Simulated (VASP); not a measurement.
Here is the system:

```yaml
crystal:
  lattice:
    - [0.00000, 2.13306, 2.13306]
    - [2.13306, 0.00000, 2.13306]
    - [2.13306, 2.13306, 0.00000]
  atoms:
    - { symbol: Be, position: [0.25000, 0.25000, 0.25000] }
    - { symbol: Be, position: [0.75000, 0.75000, 0.75000] }
    - { symbol: C, position: [0.00000, 0.00000, 0.00000] }
```

Computed with MS2 meta-GGA, VASP's PBE PAW potentials (set 64) (plane waves; VASP 6.6.1). Run with 520 eV cut-off, 9×9×9 Γ-centred mesh, Gaussian smearing of 0.050 eV, potentials Be C.

Question: What does the run give for the energy per atom (σ→0), pressure?

Answer: 
| Property | Result |
|---|---|
| energy per atom (σ→0) | -7.240 eV/atom |
| pressure | 6.34 GPa |

Total energies compare only between runs with the same potentials, cut-off and functional.

The compound is Be2C in the antifluorite structure. This cell is one point of a volume scan, at 0.97 of the reference volume.
